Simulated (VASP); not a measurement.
These are PBE GGA with D3 dispersion (Becke-Johnson damping), VASP's PBE PAW potentials (set 64) (plane waves; VASP 6.6.1) values and carry that method's errors.

VASP ran on this input.

INCAR:
```
SYSTEM = EuS
PREC = Accurate
ENCUT = 520
EDIFF = 1E-6
NELM = 100
ALGO = Normal
LREAL = .FALSE.
LASPH = .TRUE.
ISMEAR = 0
SIGMA = 0.05
GGA = PE
IVDW = 12
LMAXMIX = 6
LWAVE = .FALSE.
LCHARG = .FALSE.
IBRION = 2
ISIF = 3
NSW = 60
EDIFFG = -0.01
```

### KPOINTS
```
Automatic mesh
0
Gamma
7 7 7
0 0 0
```

File POSCAR:
```
EuS
1.0
  0.0000000000   2.9850000000   2.9850000000
  2.9850000000   0.0000000000   2.9850000000
  2.9850000000   2.9850000000   0.0000000000
Eu S
1 1
Cart
  0.0000000000   0.0000000000   0.0000000000
  2.9850000000   2.9850000000   2.9850000000
```

POTCAR, in this order: Eu_2 S (PBE.64 set). Program: vasp_std.

The 4f electrons are frozen in the core of the lanthanide potential, so 4f levels, which can set the real gap, and their magnetism are missing. Energy and stress use the plane-wave basis of the starting cell.

Question: Estimate the energy per atom (σ→0), dispersion energy, volume per atom.

Answer: 
```yaml
energy per atom (σ→0): -5670 meV/atom
dispersion_energy: -0.717 eV
volume_per_atom: 24.38 Å^3/atom
```

### OSZICAR
```
...
DAV:   1    -0.106506508632E+02   -0.50950E-01   -0.55857E-01   625   0.735E+00    0.142E+00
DAV:   2    -0.106292638185E+02    0.21387E-01   -0.36239E-02   655   0.122E+00    0.606E-01
DAV:   3    -0.106238691306E+02    0.53947E-02   -0.10960E-02   678   0.885E-01    0.287E-01
DAV:   4    -0.106234101831E+02    0.45895E-03   -0.68187E-04   719   0.336E-01    0.197E-01
DAV:   5    -0.106233239697E+02    0.86213E-04   -0.31681E-04   699   0.208E-01    0.564E-02
DAV:   6    -0.106233158011E+02    0.81686E-05   -0.29921E-05   702   0.387E-02    0.507E-03
DAV:   7    -0.106233152763E+02    0.52481E-06   -0.41198E-07   334   0.764E-03
   3 F= -.11340534E+02 E0= -.11340534E+02  d E =-.676508E-01
```

The compound is EuS in the rock salt structure. This run relaxes it. Symmetry was kept, so distortions that lower it aren't found.
